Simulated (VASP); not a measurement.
# KYSe2 (chalcopyrite type (invented)) in VASP: notebook

Runs on KYSe2 (chalcopyrite type (invented)). Level: PBE. Tasks: relaxation of the atoms, single point.

Everything below comes from runs of VASP 6.6.1. Logs are shortened: lines on timing, memory, paths and dates and some standing lists are left out, and cuts for length are marked.

### Step 1. The cell of the first run

Symmetry: I-42d, No. 122, tetragonal system. Conventional cell: a = 7.608 Å, b = 7.608 Å, c = 10.504 Å, α = 90.00°, β = 90.00°, γ = 90.00°. K (site symmetry -4) has 4 Se at 3.30 Å within 4.3 Å. Y (site symmetry -4) has 4 Se at 2.72 Å within 3.6 Å. Within 3.6 Å of Se (site symmetry 2) lie 2 Y at 2.72 Å and 2 K at 3.30 Å.

### Step 2. Relaxation of the atoms, PBE (strain zz of -0.005)

INCAR

```
PREC = Accurate
ENCUT = 520
EDIFF = 1E-6
ISMEAR = 0
SIGMA = 0.01
LREAL = F
LASPH = T
NELM = 60
ALGO = Normal
ISIF = 2
LWAVE = F
LCHARG = F
GGA = PE
IBRION = 2
NSW = 50
EDIFFG = -0.002
KPAR = 4
```

KPOINTS

```
Automatic mesh
0
Gamma
  4 4 4
```

POSCAR

```
KYSe2
1.0
   -3.8040805104      3.8040805104      5.2519016327
    3.8040805104     -3.8040805104      5.2519016327
    3.8040805104      3.8040805104     -5.2519016327
K Y Se
2 2 4
Direct
    0.0000000000      0.0000000000      0.0000000000
    0.7500000000      0.2500000000      0.5000000000
    0.5000000000      0.5000000000      0.0000000000
    0.2500000000      0.7500000000      0.5000000000
    0.3750000000      0.8144926337     -0.0605073663
    0.8750000000      0.4355073663      0.0605073663
    0.1855073663      0.1250000000      0.5605073663
    0.5644926337      0.6250000000      0.4394926337
```

Potentials or basis: VASP PAW PBE potentials, release 64 (K_sv, Y_sv, Se).

Run with:

```sh
cat potpaw_PBE.64/K_sv/POTCAR potpaw_PBE.64/Y_sv/POTCAR potpaw_PBE.64/Se/POTCAR > POTCAR
mpirun -np 4 vasp_std > vasp.out
```

OUTCAR:

```text
PREC = Accurate
   ENCUT = 520
   EDIFF = 1E-6
   ISMEAR = 0
   LREAL = F
   LASPH = T
   NELM = 60
   ISIF = 2
   GGA = PE
   IBRION = 2
   NSW = 50
   EDIFFG = -0.002

 ion  position               nearest neighbor table
   1  0.000  0.000  0.000-
   2  0.750  0.250  0.500-
   3  0.500  0.500  0.000-   5 2.72   6 2.72   7 2.72   8 2.72
   4  0.250  0.750  0.500-   6 2.72   7 2.72   8 2.72   5 2.72
   5  0.375  0.814  0.939-   3 2.72   4 2.72
   6  0.875  0.436  0.061-   3 2.72   4 2.72
   7  0.186  0.125  0.561-   3 2.72   4 2.72
   8  0.564  0.625  0.439-   4 2.72   3 2.72

  LATTYP: Found a body centered tetragonal cell.
 ALAT       =     7.6081610208
 C/A-ratio  =     1.3805968665

  Lattice vectors:

 A1 = (  -3.8040805104,   3.8040805104,   5.2519016327)
 A2 = (   3.8040805104,  -3.8040805104,   5.2519016327)
 A3 = (   3.8040805104,   3.8040805104,  -5.2519016327)

Analysis of symmetry for initial positions (statically):
=====================================================================
 Subroutine PRICEL returns:
 Original cell was already a primitive cell.

 Routine SETGRP: Setting up the symmetry group for a
 body centered tetragonal supercell.

 Subroutine GETGRP returns: Found  8 space group operations
 (whereof  4 operations were pure point group operations)
 out of a pool of 16 trial point group operations.

The static configuration has the point symmetry S_4 .
 The point group associated with its full space group is D_2d.

Analysis of symmetry for dynamics (positions and initial velocities):
=====================================================================
 Subroutine PRICEL returns:
 Original cell was already a primitive cell.

 Routine SETGRP: Setting up the symmetry group for a
 body centered tetragonal supercell.

 Subroutine GETGRP returns: Found  8 space group operations
 (whereof  4 operations were pure point group operations)
 out of a pool of 16 trial point group operations.

The dynamic configuration has the point symmetry S_4 .
 The point group associated with its full space group is D_2d.

 Subroutine INISYM returns: Found  8 space group operations
 (whereof  4 operations are pure point group operations),
 and found     1 'primitive' translations

----------------------------------------------------------------------------------------

                                     Primitive cell

  volume of cell :     304.0017

[... 77 lines left out ...]
   NGXF,Y,Z  is equivalent  to a cutoff of  24.77, 24.77, 24.77 a.u.
 SYSTEM =  unknown system
   PREC   = accura    normal or accurate (medium, high low for compatibility)
   ISTART =      0    job   : 0-new  1-cont  2-samecut
   ICHARG =      2    charge: 1-file 2-atom 10-const
   ISPIN  =      1    spin polarized calculation?
   LNONCOLLINEAR =      F non collinear calculations
   LSORBIT =      F    spin-orbit coupling
   LASPH  =      T    aspherical Exc in radial PAW
   ENCUT  =  520.0 eV  38.22 Ry    6.18 a.u.  13.98 13.98 13.98*2*pi/ulx,y,z
   NELM   =     60;   NELMIN=  2; NELMDL= -5     # of ELM steps
   EDIFF  = 0.1E-05   stopping-criterion for ELM
   LREAL  =      F    real-space projection
   EDIFFG = -.2E-02   stopping-criterion for IOM
   NSW    =     50    number of steps for IOM
   IBRION =      2    ionic relax: 0-MD 1-quasi-New 2-CG
   NFREE  =      1    steps in history (QN), initial steepest desc. (CG)
   ISIF   =      2    stress and relaxation
   ISYM   =      2    0-nonsym 1-usesym 2-fastsym
   POTIM  = 0.5000    time-step for ionic-motion
   TEBEG  =    0.0;   TEEND  =   0.0 temperature during run
   PSTRESS=    0.0 pullay stress
   NELECT =      64.0000    total number of electrons
   NUPDOWN=      -1.0000    fix difference up-down
   EMIN   =  10.00;   EMAX   =-10.00  energy-range for DOS
   EFERMI =   0.00;   METHOD = LEGACY
   ISMEAR =     0;   SIGMA  =   0.01  broadening in eV -4-tet -1-fermi 0-gaus
   EFERMI_NEDOS =   21; number of points for ismear=-14 and -15
   IALGO  =     38    algorithm
   IMIX   =      4    mixing-type and parameters
     AMIX     =   0.40;   BMIX     =  1.00
     AMIX_MAG =   1.60;   BMIX_MAG =  1.00
  volume/ion in A,a.u.               =      38.00       256.44
  Fermi-wavevector in a.u.,A,eV,Ry     =   0.973889  1.840384 12.904581  0.948460
  Thomas-Fermi vector in A             =   2.104305
   LORBIT       =      0    0 simple, 1 ext, 2 COOP (PROOUT), +10 PAW based schemes
   GGA     = PE    functional components
   LHFCALC =     F    Hartree Fock is set to
   AEXX    =    0.0000 exact exchange contribution
   IVDW    =     0    specifies the selected vdW correction
   LEPSILON=     F    determine dielectric tensor
   LRPA    =     F    only Hartree local field effects (RPA)
 conjugate gradient relaxation of ions
 non-spin polarized calculation
 Gauss-broadening in eV      SIGMA  =   0.01
  energy-cutoff  :      520.00
  volume of cell :      304.00
 maximum number of plane-waves:      8212
   NGX = 27   NGY = 27   NGZ = 27

--------------------------------------- Ionic step        1  -------------------------------------------

 number of electron      64.0000006 magnetization

 Free energy of the ion-electron system (eV)
  ---------------------------------------------------
  ext. energy  EPLUGINS =         0.00000000
  ---------------------------------------------------
  free energy    TOTEN  =       -41.40970270 eV

  energy without entropy =      -41.40970270  energy(sigma->0) =      -41.40970270

------------------------ aborting loop because EDIFF is reached ----------------------------------------

  FORCE on cell =-STRESS in cart. coord.  units (eV):
  Direction    XX          YY          ZZ          XY          YZ          ZX
  --------------------------------------------------------------------------------------
  -------------------------------------------------------------------------------------
  Total        0.2764962      0.2764962      0.1826323      0.0000000      0.0000000      0.0000000
  in kB        1.4572156      1.4572156      0.9625252      0.0000000      0.0000000      0.0000000
  external PRESSURE =       1.2923188 kB  Pullay stress =       0.0000000 kB
[... 71 lines left out ...]
--------------------------------------- Ionic step        3  -------------------------------------------

 number of electron      64.0000005 magnetization

 Free energy of the ion-electron system (eV)
  ---------------------------------------------------
  ext. energy  EPLUGINS =         0.00000000
  ---------------------------------------------------
  free energy    TOTEN  =       -41.40980976 eV

  energy without entropy =      -41.40980976  energy(sigma->0) =      -41.40980976

 E-fermi :  -0.3597     XC(G=0):  -7.4558

 val. band max:       -0.4355363136   @ k =   0.5000   0.5000   0.5000
 cond. band min:       2.3450193595   @ k =   0.0000   0.0000   0.0000
 fundamental gap:      2.7805556731
 Fermi energy:        -0.3597349461

 k-point     1 :       0.0000    0.0000    0.0000
  band No.  band energies     occupation
      1     -41.9770      2.00000
      2     -41.9750      2.00000
      3     -29.4713      2.00000
      4     -29.4678      2.00000
      5     -22.0502      2.00000
      6     -22.0202      2.00000
[... 557 lines left out ...]
  FREE ENERGIE OF THE ION-ELECTRON SYSTEM (eV)
  ---------------------------------------------------
  free  energy   TOTEN  =       -41.4098097615 eV

  energy  without entropy=      -41.4098097615  energy(sigma->0) =      -41.40980976

 reached required accuracy - stopping structural energy minimisation
```

CONTCAR:

```text
KYSe2
   1.00000000000000
    -3.8040805103999999    3.8040805103999999    5.2519016327000001
     3.8040805103999999   -3.8040805103999999    5.2519016327000001
     3.8040805103999999    3.8040805103999999   -5.2519016327000001
  K               Y               Se
     2     2     4
Direct
     0.0000000000000000    0.0000000000000000    0.0000000000000000
     0.7500000000000000    0.2500000000000000    0.5000000000000000
     0.5000000000000000    0.5000000000000000    0.0000000000000000
     0.2500000000000000    0.7500000000000000    0.5000000000000000
     0.3750000000000000    0.8149027330861384    0.9399027330861384
     0.8750000000000000    0.4350972669138617    0.0600972669138617
     0.1850972669138617    0.1250000000000000    0.5600972669138616
     0.5649027330861384    0.6250000000000000    0.4399027330861383

  0.00000000E+00  0.00000000E+00  0.00000000E+00
  0.00000000E+00  0.00000000E+00  0.00000000E+00
  0.00000000E+00  0.00000000E+00  0.00000000E+00
  0.00000000E+00  0.00000000E+00  0.00000000E+00
  0.00000000E+00  0.00000000E+00  0.00000000E+00
  0.00000000E+00  0.00000000E+00  0.00000000E+00
  0.00000000E+00  0.00000000E+00  0.00000000E+00
  0.00000000E+00  0.00000000E+00  0.00000000E+00
```

It took 94 s on 4 MPI ranks of AMD EPYC 9R45 (Zen 5), shared host; peak memory 0.55 GiB.

Results:

- Free energy: -41.4098 eV
- Energy gained by relaxing: 0.0 meV/atom
- Ionic steps: 3
- Pressure after relaxing: 0.1 GPa
- Band gap on the k mesh: 2.78 eV, indirect (least direct gap 2.98 eV)

Step by step:
```tsv
step	energy change (eV)	largest force (eV/Å)	pressure (GPa)
1	0.0000	0.0162	0.13
2	0.0000	0.0125	0.12
3	-0.0001	0.0010	0.09
```

Final structure:
```yaml
crystal:
  lattice:
    - [-3.80408, 3.80408, 5.25190]
    - [3.80408, -3.80408, 5.25190]
    - [3.80408, 3.80408, -5.25190]
  atoms:
    - { symbol: K, position: [0.00000, 0.00000, 0.00000] }
    - { symbol: K, position: [0.75000, 0.25000, 0.50000] }
    - { symbol: Y, position: [0.50000, 0.50000, 0.00000] }
    - { symbol: Y, position: [0.25000, 0.75000, 0.50000] }
    - { symbol: Se, position: [0.37500, 0.81490, 0.93990] }
    - { symbol: Se, position: [0.87500, 0.43510, 0.06010] }
    - { symbol: Se, position: [0.18510, 0.12500, 0.56010] }
    - { symbol: Se, position: [0.56490, 0.62500, 0.43990] }
```

Levels at points of the mesh, in eV from the valence-band top:
```csv
k point,band 30,band 31,band 32,band 33,band 34,band 35
"(0.00, 0.00, 0.00)",-0.56,-0.20,-0.20,2.78,3.21,3.67
"(0.50, 0.00, 0.00)",-0.39,-0.18,-0.12,3.31,3.47,3.69
"(0.50, 0.50, 0.00)",-0.40,-0.27,-0.27,3.52,3.52,3.91
"(0.50, 0.50, 0.50)",-0.29,0.00,0.00,3.51,3.51,3.52
```

Caveat: the cell differs from its parent crystal (strain zz of -0.005). A k mesh can miss the band edges.

### Step 3. Relaxation of the atoms, PBE (strain xx of -0.005)

INCAR

```
SYSTEM = KYSe2
PREC = Accurate
ENCUT = 520
EDIFF = 1E-7
ISMEAR = 0
SIGMA = 0.01
LREAL = .False.
LASPH = .True.
NELM = 60
ALGO = Normal
ISIF = 2
LWAVE = .False.
LCHARG = .False.
GGA = PE
IBRION = 2
NSW = 50
EDIFFG = -0.002
KPAR = 4
```

KPOINTS

```
regular mesh
0
Gamma
  4 4 4
  0 0 0
```

POSCAR: that of step 2 with these lines changed.

```diff
@@ -2,5 +2,5 @@
 1.0
-   -3.8040805104      3.8040805104      5.2519016327
-    3.8040805104     -3.8040805104      5.2519016327
-    3.8040805104      3.8040805104     -5.2519016327
+   -3.7850601078      3.8040805104      5.2782930982
+    3.7850601078     -3.8040805104      5.2782930982
+    3.7850601078      3.8040805104     -5.2782930982
 K Y Se
```

Potentials or basis: VASP PAW PBE potentials, release 64 (K_sv, Y_sv, Se).

Run with:

```sh
cat potpaw_PBE.64/K_sv/POTCAR potpaw_PBE.64/Y_sv/POTCAR potpaw_PBE.64/Se/POTCAR > POTCAR
mpirun -np 4 vasp_std > vasp.out
```

Run time: 4.1 min. Hardware: 4 MPI ranks of Intel Xeon 6975P-C (Granite Rapids), shared host; peak memory 0.57 GiB.

Results (log left out):

| Item | Value |
| --- | --- |
| Free energy | -41.4089 eV |
| Energy gained by relaxing | 0.0 meV/atom |
| Ionic steps | 5 |
| Pressure after relaxing | 0.1 GPa |
| Band gap on the k mesh | 2.80 eV, indirect (least direct gap 2.99 eV) |

Stress tensor (GPa, compression positive):
```
0.24 0.00 0.00
0.00 0.12 0.00
0.00 0.00 0.09
```

The path:
```tsv
step	energy change (eV)	largest force (eV/Å)	pressure (GPa)
1	0.0000	0.0288	0.20
2	-0.0001	0.0200	0.19
3	-0.0003	0.0090	0.16
4	-0.0003	0.0034	0.15
5	-0.0003	0.0013	0.15
```

Final structure:
```
K Y Se
1.0
    -3.78506    3.80408    5.27829
     3.78506   -3.80408    5.27829
     3.78506    3.80408   -5.27829
K Y Se
2 2 4
Direct
  0.99996 0.99996 0.00000
  0.75004 0.25004 0.50000
  0.50015 0.50015 0.00000
  0.24985 0.74985 0.50000
  0.37500 0.81514 0.94014
  0.87500 0.43486 0.05986
  0.18484 0.12500 0.55984
  0.56516 0.62500 0.44016
```

Levels at points of the mesh, in eV from the valence-band top:
| k point | band 28 | band 29 | band 30 | band 31 | band 32 | band 33 | band 34 | band 35 | band 36 | band 37 |
| --- | --- | --- | --- | --- | --- | --- | --- | --- | --- | --- |
| (0.00, 0.00, 0.00) | -0.79 | -0.70 | -0.56 | -0.20 | -0.20 | 2.80 | 3.21 | 3.66 | 3.66 | 3.92 |
| (0.50, 0.00, 0.00) | -0.63 | -0.48 | -0.39 | -0.18 | -0.13 | 3.32 | 3.47 | 3.71 | 3.77 | 4.23 |
| (0.00, 0.50, 0.00) | -0.63 | -0.47 | -0.39 | -0.18 | -0.12 | 3.33 | 3.47 | 3.69 | 3.76 | 4.23 |
| (0.50, 0.50, 0.00) | -0.65 | -0.40 | -0.40 | -0.28 | -0.27 | 3.52 | 3.53 | 3.92 | 3.92 | 4.06 |
| (0.50, 0.50, 0.50) | -0.74 | -0.30 | -0.28 | -0.01 | 0.00 | 3.51 | 3.52 | 3.52 | 3.53 | 3.97 |

Caveat: the cell differs from its parent crystal (strain xx of -0.005). A k mesh can miss the band edges.

(Part 1 of 2 ends here.)
